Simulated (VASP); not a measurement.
Input of a VASP 6.6.1 run:

The input INCAR:

```
SYSTEM = CaPtCl4
  PREC = Accurate
  ENCUT = 600
  EDIFF = 1E-7
  ISMEAR = 0
  SIGMA = 0.05
  LREAL = .FALSE.
  LASPH = .TRUE.
  NELM = 60
  ALGO = Fast
  ISIF = 3
  LWAVE = .FALSE.
  LCHARG = .FALSE.
  GGA = PE
  IBRION = 2
  NSW = 60
  EDIFFG = -0.01
```

File KPOINTS:

```
Automatic mesh
0
G
  7 7 3
  0 0 0
```

File POSCAR:

```
CaPtCl4
1.0
    4.1596243300      0.0000000000      0.0000000000
   -2.0798121600      3.6023403400      0.0000000000
    0.0000000000      0.0000000000      8.8610453100
Ca Pt Cl
1 1 4
Direct
    0.0000000000      0.0000000000      0.5000000000
    0.0000000000      0.0000000000      0.0000000000
    0.3333333300      0.6666666700      0.7431401600
    0.3333333300      0.6666666700      0.2568598400
    0.6666666700      0.3333333300      0.7431401600
    0.6666666700      0.3333333300      0.2568598400
```

Potentials or basis: VASP PAW PBE potentials, release 64 (Ca_sv, Pt, Cl).

Run with:

```sh
$ cat potpaw_PBE.64/Ca_sv/POTCAR potpaw_PBE.64/Pt/POTCAR potpaw_PBE.64/Cl/POTCAR > POTCAR
$ mpirun -np 1 vasp_std > vasp.out
```

Problem. Predict the band gap on the k mesh.

Solution. None (metal or under the smearing width).

Problem. Predict the space group after relaxing (to 0.05 Å).

Solution. P6/mmm (No. 191).

Final structure:
```cif
data_structure
_symmetry_space_group_name_H-M 'P 1'
_symmetry_Int_Tables_number 1
_cell_length_a 4.8413
_cell_length_b 4.8413
_cell_length_c 6.4653
_cell_angle_alpha 90.000
_cell_angle_beta 90.000
_cell_angle_gamma 120.000
_cell_volume 131.23
loop_
_atom_site_label
_atom_site_type_symbol
_atom_site_fract_x
_atom_site_fract_y
_atom_site_fract_z
_atom_site_occupancy
Ca1 Ca 0.00000 0.00000 0.50000 1
Pt1 Pt 0.00000 0.00000 0.00000 1
Cl1 Cl 0.33333 0.66667 0.75474 1
Cl2 Cl 0.33333 0.66667 0.24526 1
Cl3 Cl 0.66667 0.33333 0.75474 1
Cl4 Cl 0.66667 0.33333 0.24526 1
```

Spin-orbit coupling is left out, which matters for the levels of Pt.

Cost: the PBE cell relaxation behind this (6 atoms in its input) took 16 min of wall time on one MPI rank of Intel Xeon 6975P-C (Granite Rapids). The host was shared with other jobs, which can slow a run.
